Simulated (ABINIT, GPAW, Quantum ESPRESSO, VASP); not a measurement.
**Code comparison for TlCl (Pm-3m, 2 atoms in the cell)**

Self-consistent single point, at a second geometry (lattice scaled by 0.98). First geometry:

```
CELL_PARAMETERS angstrom
      3.84000     0.00000     0.00000
      0.00000     3.84000     0.00000
      0.00000     0.00000     3.84000
ATOMIC_POSITIONS crystal
  Tl 0.00000 0.00000 0.00000
  Cl 0.50000 0.50000 0.50000
```

Shared settings, as Quantum ESPRESSO writes them: occupations = smearing; smearing = fd; degauss = 0.00147 Ry; K_POINTS = automatic 7 7 7 0 0 0. Potentials and cutoffs stand in the table.

```json
[
 {"code": "GPAW", "model": "PBE, GPAW PAW datasets PBE (gpaw-data 1.0.1)", "ΔF from the first geometry (meV/atom)": "20.6", "pressure (GPa)": "2.84", "gap on the mesh (eV)": "2.416", "cutoff": "550 eV"},
 {"code": "VASP", "model": "PBE, VASP's PBE PAW potentials (set 64)", "ΔF from the first geometry (meV/atom)": "–", "pressure (GPa)": "–", "gap on the mesh (eV)": "2.466", "cutoff": "300 eV"},
 {"code": "ABINIT", "model": "PBE, norm-conserving pseudopotentials (PseudoDojo nc-sr-05 PBE standard)", "ΔF from the first geometry (meV/atom)": "20.7", "pressure (GPa)": "3.01", "gap on the mesh (eV)": "2.466", "cutoff": "30 Ha"},
 {"code": "Quantum ESPRESSO", "model": "PBE, PSlibrary PAW (PBE) pseudopotentials", "ΔF from the first geometry (meV/atom)": "21.8", "pressure (GPa)": "2.84", "gap on the mesh (eV)": "2.467", "cutoff": "50 Ry"}
]
```

A dash marks a value that a program does not give, or that is left out as unsure.

Gaps are read on the mesh.

Spin-orbit coupling is off in all four runs.

The spread over the programs that give each value: ΔF from the first geometry within 1.2 meV/atom; pressure within 0.17 GPa; gap on the mesh within 0.051 eV.

VASP's run is marked for a possible Pulay error in its stress at this cutoff; no cutoff test was made.

The starting cell has typed, rounded lattice constants, without a prior relaxation at this level. For this run, on top of that: lattice scaled by 0.98.

Left out of this page: unnamed code, CP2K, Elk, FLEUR and SIESTA (not drawn, or without a comparable value).
